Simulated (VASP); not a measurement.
A 71-atom supercell of AlN (wurtzite) holds Si on the Al site with a neighbouring N vacancy in charge state +1. It is relaxed twice, with the total moment held at 1 and at 3 μB. Level of theory: PBE GGA, VASP's PBE PAW potentials (set 64) (plane waves; VASP). Run with PREC = Normal, LREAL = Auto, ISYM = 0, NELECT = 283.0, EDIFF = 1E-5, 400 eV cut-off, 1×1×1 Γ-centred mesh, Gaussian smearing of 0.050 eV, potentials Al N Si.

The cell is charged, with a uniform compensating background. The supercell is sampled at Γ alone, which is coarse: total energies, pressure and levels can be off, energies of defects by several tenths of an eV.

Q: Which spin state lies lower, and by how much?

A: The state with 1 μB lies lower, by 3.30 eV.

The cell is a supercell with a defect, built from AlN (wurtzite).
